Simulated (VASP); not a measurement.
A convergence study with VASP on CoO (rock salt, AFM-II order): one setting is varied, all else stays as given below, so the limit is that of these other settings.

```yaml
crystal:
  lattice:
    - [4.26000, 2.13000, 2.13000]
    - [2.13000, 4.26000, 2.13000]
    - [2.13000, 2.13000, 4.26000]
  atoms:
    - { symbol: Co, position: [0.00000, 0.00000, 0.00000], spin: 3.0 }
    - { symbol: Co, position: [0.50000, 0.50000, 0.50000], spin: -3.0 }
    - { symbol: O, position: [0.25000, 0.25000, 0.25000] }
    - { symbol: O, position: [0.75000, 0.75000, 0.75000] }
```

Computed with PBE GGA, VASP's PBE PAW potentials (set 64) (plane waves; VASP). The tightest run used: 700 eV cut-off, 11×11×11 Γ-centred mesh, tetrahedra with Blöchl corrections, potentials Co O.

| setting | E (eV/atom) | pressure (GPa) | irreducible k-points |
|---|---|---|---|
| 3×3×3 mesh | -6.5863 | -2.21 | 6 |
| 4×4×4 mesh | -6.5957 | -2.86 | 13 |
| 5×5×5 mesh | -6.5967 | -2.74 | 19 |

These are the cheaper rows. Estimate the results at 11×11×11 mesh, and how far the last row shown lies from them.

```
quantity        tightest run  last row shown is off by
--------------  ------------  ------------------------
E (eV/atom)          -6.5979                    0.0012
pressure (GPa)         -3.14                      0.40
```

The compound is CoO in the rock salt, AFM-II order structure. The cell was not relaxed at this level.
